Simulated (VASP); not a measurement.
Method: vdW-DF-cx, VASP's PBE PAW potentials (set 64) (plane waves; VASP 6.6.1).

A VASP calculation is set up with these files.

### INCAR
```
! general
SYSTEM  =Mg3Sb2
PREC    =Accurate
ENCUT   =520   ! plane-wave cut-off (eV)
LREAL   =.FALSE.   ! projection in real space or not
LASPH   =.TRUE.

! electronic loop
EDIFF   =1E-7
NELM    =100   ! most electronic steps
ALGO    =Normal   ! blocked Davidson
LMAXMIX =4   ! l cut-off of mixed one-centre charges

! smearing
ISMEAR  =-5

! functional
GGA     =CX
LUSE_VDW=.TRUE.
AGGAC   =0.0

! ions
ISIF    =2   ! forces and stress, cell fixed

! output
LWAVE   =.FALSE.
LCHARG  =.TRUE.
LORBIT  =11   ! lm-projected
NEDOS   =601

! other
LEFG    =.TRUE.
```

### KPOINTS
```
Automatic mesh
0
gamma
6 6 4
0 0 0
```

**POSCAR**
```
Mg3Sb2
1
    2.2865172011    -3.9603641248     0.0000000000
    2.2865172011     3.9603641248     0.0000000000
   -0.0000000000     0.0000000000     7.2092662752
Mg Sb
3 2
Direct
  0.0000000000   0.0000000000   1.0000000000
  0.3333330000   0.6666670000   0.6334048649
  0.6666670000   0.3333330000   0.3665951351
  0.3333330000   0.6666670000   0.2243877124
  0.6666670000   0.3333330000   0.7756122876
```

POTCAR, in this order: Mg Sb (PBE.64 set). Program: vasp_std.

The resulting files:

**OSZICAR**
```
       N       E                     dE             d eps       ncg     rms          rms(c)
DAV:   1     0.560732230644E+02    0.56073E+02   -0.51500E+03   576   0.995E+02
DAV:   2    -0.327426809412E+01   -0.59347E+02   -0.54762E+02   716   0.143E+02
DAV:   3    -0.763944620873E+01   -0.43652E+01   -0.42459E+01   732   0.390E+01
DAV:   4    -0.772833357302E+01   -0.88887E-01   -0.88782E-01   688   0.594E+00
DAV:   5    -0.772963056721E+01   -0.12970E-02   -0.12969E-02   696   0.906E-01    0.426E+00
DAV:   6    -0.724023603562E+01    0.48939E+00   -0.73110E-01   624   0.399E+00    0.262E+00
DAV:   7    -0.715780892134E+01    0.82427E-01   -0.47461E-01   684   0.336E+00    0.105E+00
DAV:   8    -0.716008603800E+01   -0.22771E-02   -0.18322E-02   652   0.965E-01    0.515E-02
DAV:   9    -0.716005907431E+01    0.26964E-04   -0.72232E-04   672   0.193E-01    0.301E-02
DAV:  10    -0.716010040770E+01   -0.41333E-04   -0.93223E-05   680   0.683E-02    0.159E-02
DAV:  11    -0.716010949895E+01   -0.90913E-05   -0.12010E-05   648   0.240E-02    0.435E-03
DAV:  12    -0.716011014314E+01   -0.64418E-06   -0.18140E-06   688   0.838E-03    0.149E-03
DAV:  13    -0.716011036278E+01   -0.21965E-06   -0.39864E-07   640   0.400E-03    0.289E-04
DAV:  14    -0.716011036394E+01   -0.11516E-08   -0.11436E-08   404   0.742E-04
   1 F= -.71601104E+01 E0= -.71601104E+01  d E =0.000000E+00
```

OUTCAR:
```
------------------------ aborting loop because EDIFF is reached ----------------------------------------
  FORCE on cell =-STRESS in cart. coord.  units (eV):
  Direction    XX          YY          ZZ          XY          YZ          ZX
  --------------------------------------------------------------------------------------
  Total       -0.0038893     -0.0038893     -0.0054869      0.0000000      0.0000000      0.0000000
  in kB       -0.0477255     -0.0477255     -0.0673298      0.0000000      0.0000000      0.0000000
  external PRESSURE =      -0.0542603 kB  Pullay stress =       0.0000000 kB
  volume of cell :      130.57
      direct lattice vectors                 reciprocal lattice vectors
     2.286517201 -3.960364125  0.000000000     0.218673185 -0.126251017  0.000000000
     2.286517201  3.960364125  0.000000000     0.218673185  0.126251017  0.000000000
     0.000000000  0.000000000  7.209266275     0.000000000  0.000000000  0.138710371
 POSITION                                       TOTAL-FORCE (eV/Angst)
 -----------------------------------------------------------------------------------
      0.00000      0.00000      0.00000         0.000000     -0.000000      0.000000
      2.28652      1.32012      4.56638         0.000000     -0.000000     -0.023428
      2.28652     -1.32012      2.64288         0.000000     -0.000000      0.023428
      2.28652      1.32012      1.61767         0.000000     -0.000000     -0.004521
      2.28652     -1.32012      5.59160        -0.000000      0.000000      0.004521
 -----------------------------------------------------------------------------------
    total drift:                               -0.000000      0.000000      0.000000
  FREE ENERGIE OF THE ION-ELECTRON SYSTEM (eV)
  ---------------------------------------------------
  free  energy   TOTEN  =        -7.1601103639 eV

  energy  without entropy=       -7.1601103639  energy(sigma->0) =       -7.16011036

 total charge

# of ion       s       p       d       tot
------------------------------------------
    1        0.144   0.098   0.019   0.261
    2        0.177   0.131   0.023   0.330
    3        0.177   0.131   0.023   0.330
    4        1.120   1.425   0.012   2.557
    5        1.120   1.425   0.012   2.557
--------------------------------------------------
tot          2.737   3.208   0.088   6.033

 Electric field gradients after diagonalization (V/A^2)
 (convention: |V_zz| > |V_xx| > |V_yy|)
----------------------------------------------------------------------
 ion       V_xx      V_yy      V_zz     asymmetry (V_yy - V_xx)/ V_zz
----------------------------------------------------------------------
   1      -0.733    -0.733     1.466       0.000
   2      -0.651    -0.651     1.301       0.000
   3      -0.651    -0.651     1.301       0.000
   4     -19.179   -19.179    38.358       0.000
   5     -19.179   -19.179    38.358       0.000
```
(Selected blocks of OUTCAR.)

The compound is Mg3Sb2 in the a-la2o3 structure. It was relaxed first.
